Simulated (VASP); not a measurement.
# BN with r2SCAN: from relaxation to properties, part 2 of 5

How well does r2SCAN reproduce what experiment finds for BN? The cell is relaxed first, and properties follow on it. The start is a cell from a database of measured crystal structures.

VASP 6.6.1; r2SCAN; plane waves and PAW (B, N).

Still holding for the runs below: The bonds form layers, held to each other by dispersion, which r2SCAN holds only at short range, so the spacing between them may come out too wide.

So far, gap on the k-mesh (eV): step 2 (relaxing cell and atoms (r2SCAN)) 5.05.

The database entry behind the starting cell differs from later determinations by our own check (about 0.3 % short, minor phase), so it need not match the best structure at ambient conditions.

## Step 3: Second relaxation

A relaxation keeps the plane waves of the cell it began with, so it is repeated from the new cell, on a basis made for it.

Input file INCAR:

```
SYSTEM = BN
PREC = Accurate
ENCUT = 520
EDIFF = 1E-06
NELM = 100
ISMEAR = 0
SIGMA = 0.05
LREAL = .FALSE.
ALGO = Normal
METAGGA = R2SCAN
LASPH = .TRUE.
NBANDS = 14
LORBIT = 11
LWAVE = .FALSE.
LCHARG = .FALSE.
KPAR = 4
IBRION = 2
NSW = 60
ISIF = 3
EDIFFG = -0.01
```

Input file POSCAR:

```
BN
1.0
    2.5023754320      0.0000000000      0.0000000000
   -1.2511877160      2.1671206940      0.0000000000
    0.0000000000      0.0000000000      6.7503602632
B N
2 2
Direct
    0.3333333333      0.6666666667      0.2500000000
    0.6666666667      0.3333333333      0.7500000000
    0.3333333333      0.6666666667      0.7500000000
    0.6666666667      0.3333333333      0.2500000000
```

Input file KPOINTS:

```
Automatic mesh
0
Gamma
9 9 3
0 0 0
```

The projector-augmented-wave data sets are B and N (PBE family, release 64).

Command:

```
$ mpirun -np 4 vasp_std
```

The log of the run:

```text
[banner, memory and clock lines left out]
running    4 mpi-ranks, on    1 nodes
 distrk:  each k-point on    1 cores,    4 groups
 distr:  one band on    1 cores,    1 groups

 POSCAR found type information on POSCAR B N
 POSCAR found :  2 types and       4 ions
 [... a notice as in an earlier step ...]

 LDA part: xc-table for (None), standard interpolation
 POSCAR, INCAR and KPOINTS ok, starting setup
 FFT: planning ... GRIDC
 FFT: planning ... GRID_SOFT
 FFT: planning ... GRID
 WAVECAR not read
 entering main loop
       N       E                     dE             d eps       ncg     rms          rms(c)
DAV:   1     0.510231350572E+02    0.51023E+02   -0.83325E+03   672   0.108E+03
DAV:   2    -0.426698722230E+02   -0.93693E+02   -0.85145E+02   916   0.248E+02
DAV:   3    -0.466683975173E+02   -0.39985E+01   -0.39751E+01   876   0.536E+01
DAV:   4    -0.467009402740E+02   -0.32543E-01   -0.32529E-01   798   0.522E+00
DAV:   5    -0.467013196193E+02   -0.37935E-03   -0.37920E-03   882   0.549E-01    0.110E+01
DAV:   6    -0.387450590323E+02    0.79563E+01   -0.41700E+00   834   0.162E+01    0.549E+00
DAV:   7    -0.386162145441E+02    0.12884E+00   -0.97211E-01   840   0.752E+00    0.302E+00
DAV:   8    -0.385998645758E+02    0.16350E-01   -0.17113E-01   816   0.323E+00    0.475E-01
DAV:   9    -0.385945022223E+02    0.53624E-02   -0.24305E-02   876   0.138E+00    0.157E-01
DAV:  10    -0.385951793731E+02   -0.67715E-03   -0.15986E-03   732   0.343E-01    0.105E-01
DAV:  11    -0.385952588430E+02   -0.79470E-04   -0.36383E-04   768   0.175E-01    0.170E-02
DAV:  12    -0.385952704820E+02   -0.11639E-04   -0.26067E-05   852   0.445E-02    0.546E-03
DAV:  13    -0.385952704635E+02    0.18418E-07   -0.15355E-06   654   0.109E-02
   1 F= -.38595270E+02 E0= -.38595270E+02  d E =-.385953E+02
 curvature:   0.00 expect dE= 0.000E+00 dE for cont linesearch  0.000E+00
 trial: gam= 0.00000 g(F)=  0.644E-48 g(S)=  0.414E-04 ort = 0.000E+00 (trialstep = 0.100E+01)
 search vector abs. value=  0.414E-04
 bond charge predicted
       N       E                     dE             d eps       ncg     rms          rms(c)
DAV:   1    -0.385953542826E+02   -0.83801E-04   -0.16363E-03   714   0.355E-01    0.507E-02
DAV:   2    -0.385952911699E+02    0.63113E-04   -0.11372E-04   750   0.977E-02    0.168E-02
DAV:   3    -0.385952860944E+02    0.50755E-05   -0.22863E-05   768   0.365E-02    0.541E-03
DAV:   4    -0.385952853721E+02    0.72232E-06   -0.16867E-06   684   0.122E-02
   2 F= -.38595285E+02 E0= -.38595285E+02  d E =-.149085E-04
[...]
3 F= -.38595285E+02 E0= -.38595285E+02  d E =-.143600E-04
[...]
4 F= -.38595295E+02 E0= -.38595295E+02  d E =-.104900E-04
[...]
5 F= -.38595324E+02 E0= -.38595324E+02  d E =-.389026E-04
[...]
6 F= -.38595367E+02 E0= -.38595367E+02  d E =-.818444E-04
[...]
7 F= -.38595391E+02 E0= -.38595391E+02  d E =-.106590E-03
[...]
8 F= -.38595389E+02 E0= -.38595389E+02  d E =0.205713E-05
 trial-energy change:    0.000002  1 .order    0.000006   -0.000037    0.000048
 step:   0.3212(harm=  0.3212)  dis= 0.00000  next Energy=   -38.595399 (dE=-0.792E-05)
 bond charge predicted
       N       E                     dE             d eps       ncg     rms          rms(c)
DAV:   1    -0.385954076948E+02   -0.17749E-04   -0.24801E-04   780   0.153E-01    0.188E-02
DAV:   2    -0.385954006662E+02    0.70286E-05   -0.15094E-05   804   0.358E-02    0.652E-03
DAV:   3    -0.385954003423E+02    0.32395E-06   -0.21874E-06   560   0.116E-02
   9 F= -.38595400E+02 E0= -.38595400E+02  d E =-.892884E-05
 curvature:  -0.17 expect dE=-0.104E-06 dE for cont linesearch -0.185E-07
 trial: gam=-0.01697 g(F)=  0.877E-48 g(S)=  0.623E-06 ort = 0.238E-05 (trialstep = 0.658E+00)
 search vector abs. value=  0.557E-06
 reached required accuracy - stopping structural energy minimisation
```

Wall time 51 s (4 MPI ranks of Intel Xeon 6975P-C (Granite Rapids), shared host); peak memory 0.58 GiB; 3.3 min of CPU time.

OUTCAR, selected parts (step 3):

```text
  LATTYP: Found a hexagonal cell.
 ALAT       =     2.5023754320
 C/A-ratio  =     2.6975809372

 Found     24 irreducible k-points:

   ENCUT  =  520.0 eV  38.22 Ry    6.18 a.u.   4.65  4.65 12.55*2*pi/ulx,y,z

   NELECT =      16.0000    total number of electrons

 E-fermi :   2.1501

 k-point     1 :       0.0000    0.0000    0.0000
  band No.  band energies     occupation
    ...
      4      -2.4914      2.00000
      5       0.4864      2.00000
      6       0.4864      2.00000
      7       0.5172      2.00000
      8       0.5172      2.00000
      9       7.3117      0.00000
     10      12.6064      0.00000
     11      14.1593      0.00000
     12      14.1593      0.00000
     13      14.2694      0.00000
    ...

 k-point     2 :       0.1111    0.0000    0.0000
  band No.  band energies     occupation
    ...
      4      -2.1792      2.00000
      5      -0.5222      2.00000
      6      -0.4966      2.00000
      7       0.0235      2.00000
      8       0.0602      2.00000
      9       7.7514      0.00000
     10      12.4887      0.00000
     11      13.8752      0.00000
     12      14.1668      0.00000
     13      15.1786      0.00000
    ...

  Total       -0.0010555     -0.0010555     -0.0070279      0.0000000     -0.0000000      0.0000000
  in kB       -0.0458940     -0.0458940     -0.3055675      0.0000000     -0.0000000      0.0000000
  external PRESSURE =      -0.1324518 kB  Pullay stress =       0.0000000 kB

  energy-cutoff  :      520.00
  volume of cell :       36.85
      direct lattice vectors                 reciprocal lattice vectors
     2.502551387 -0.000000000 -0.000000000     0.399592194  0.230704661  0.000000000
    -1.251275694  2.167273076 -0.000000000     0.000000000  0.461409322  0.000000000
     0.000000000 -0.000000000  6.794153595     0.000000000  0.000000000  0.147185368

 POSITION                                       TOTAL-FORCE (eV/Angst)
 -----------------------------------------------------------------------------------
     -0.00000      1.44485      1.69854        -0.000000     -0.000000      0.000000
      1.25128      0.72242      5.09562        -0.000000     -0.000000      0.000000
     -0.00000      1.44485      5.09562        -0.000000      0.000000      0.000000
      1.25128      0.72242      1.69854         0.000000      0.000000     -0.000000
 -----------------------------------------------------------------------------------
    total drift:                               -0.000000      0.000000      0.000000

  FREE ENERGIE OF THE ION-ELECTRON SYSTEM (eV)
  ---------------------------------------------------
  free  energy   TOTEN  =       -38.5954003423 eV

  energy  without entropy=      -38.5954003423  energy(sigma->0) =      -38.59540034

 total charge
# of ion       s       p       d       tot
------------------------------------------
    1        0.745   1.404   0.000   2.149
    2        0.745   1.404   0.000   2.149
    3        1.238   2.824   0.000   4.062
    4        1.238   2.824   0.000   4.062
--------------------------------------------------
tot          3.967   8.456   0.000  12.422

[... 7 parts as in an earlier step ...]

[... 5 further parts left out ...]
```

CONTCAR:

```
BN
   1.00000000000000
     2.5025513874453043   -0.0000000000000000   -0.0000000000000000
    -1.2512756937226521    2.1672730758855847   -0.0000000000000000
     0.0000000000000000   -0.0000000000000000    6.7941535949283285
  B               N
     2     2
Direct
     0.3333333332999970    0.6666666667000030    0.2500000000000000
     0.6666666667000030    0.3333333332999970    0.7500000000000000
     0.3333333332999970    0.6666666667000030    0.7500000000000000
     0.6666666667000030    0.3333333332999970    0.2500000000000000
```

The steps of the relaxation:

```csv
step,energy less that of the first step (eV),largest force (eV/Å),pressure (GPa),volume (Å³)
1,0.0000,0.0000,0.14,36.61
2,0.0000,0.0000,-0.07,36.65
3,0.0000,0.0000,-0.09,36.65
4,0.0000,0.0000,-0.10,36.66
5,-0.0001,0.0000,-0.11,36.69
6,-0.0001,0.0000,-0.12,36.75
7,-0.0001,0.0000,-0.14,36.86
8,-0.0001,0.0000,0.18,36.83
9,-0.0001,0.0000,-0.01,36.85
```

```csv
"conventional cell, symmetrised",before,after,change
a (Å),2.502,2.503,+0.0 %
b (Å),2.502,2.503,+0.0 %
c (Å),6.750,6.794,+0.6 %
volume (Å³/atom),9.15,9.21,+0.7 %
```

The relaxed structure:

```cif
data_structure
_symmetry_space_group_name_H-M 'P 1'
_symmetry_Int_Tables_number 1
_cell_length_a 2.5026
_cell_length_b 2.5026
_cell_length_c 6.7942
_cell_angle_alpha 90.000
_cell_angle_beta 90.000
_cell_angle_gamma 120.000
_cell_volume 36.85
loop_
_atom_site_label
_atom_site_type_symbol
_atom_site_fract_x
_atom_site_fract_y
_atom_site_fract_z
_atom_site_occupancy
B1 B 0.33333 0.66667 0.25000 1
B2 B 0.66667 0.33333 0.75000 1
N3 N 0.33333 0.66667 0.75000 1
N4 N 0.66667 0.33333 0.25000 1
```

Numbers from this step:

```yaml
free_energy_toten: -38.60 eV
fermi_energy: 2.150 eV
pressure: -0.01325 GPa
scf_cycles_over_all_ionic_steps: 45
gap_on_the_k_mesh: 5.058 eV
least_direct_gap_on_the_k_mesh: 5.391 eV
```

It ends with forces that vanish by symmetry and a pressure of -0.01 GPa.

(Continued in part 3 of 5.)

[Lines on the potential files, build, host, timing and source positions are cut from VASP's logs without a mark.]

[Logs are printed without paths, hosts, clocks, repeated set-up lines and the standing remarks that a program may print on its own settings, such as how far it seeks lower states.]

[Hosts, paths, dates, database ids (printed as entryN), source tags and the programs' standing remarks are cut or masked in the printed files.]

[A measured line is paired with the nearest computed mode of its activity, which favours agreement.]

[In band tables of VASP the shares of atoms and orbitals are scaled to a sum of 1 inside the atoms' spheres.]
